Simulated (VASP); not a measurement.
Given:

```
MnGe
1.0
    2.99730     0.00000     0.00000
    0.00000     2.99730     0.00000
    0.00000     0.00000     2.99730
Mn Ge
1 1
Cartesian
  0.00000   0.00000   0.00000
  1.49865   1.49865   1.49865
```
Starting moments (μB, in the order of the record's atoms Mn Ge): 4.0 0.0.

Level of theory: PBEsol GGA, VASP's PBE PAW potentials (set 64) (plane waves; VASP). Run with 400 eV cut-off, 11×11×11 Γ-centred mesh, first-order Methfessel-Paxton smearing of 0.10 eV, potentials Mn_pv Ge_d.

Energy and stress use the plane-wave basis of the starting cell. The moments were started parallel, and other spin orders were not tried in this run.

Task: The ions, cell shape and volume are relaxed. Give the cell that the relaxation ends in.

Result: 
```
MnGe
1.0
    2.87775     0.00000     0.00000
    0.00000     2.87775     0.00000
    0.00000     0.00000     2.87775
Mn Ge
1 1
Direct
  0.00000   0.00000   0.00000
  0.50000   0.50000   0.50000
```
Space group Pm-3m (221), at a tolerance of 0.03 Å. The cell ends with 0.00 μB, on the sites 0.01 0.00 μB. On the way, a trial step squeezed it to 21.99 Å³, below the final 23.83 Å³, which can quench a moment. No moment was set anew at the final cell, so a magnetic state with another volume may lie lower.

Task: How do energy and volume change from the first to the last step?

Result: The energy (σ→0) changes by -62.6 meV/atom and the volume by -11.5 %, in 5 ionic steps.

The structure was generated: MnGe was put into the CsCl type (Pm-3m), which need not be its known phase. This run relaxes it. Symmetry was kept, so distortions that lower it aren't found.
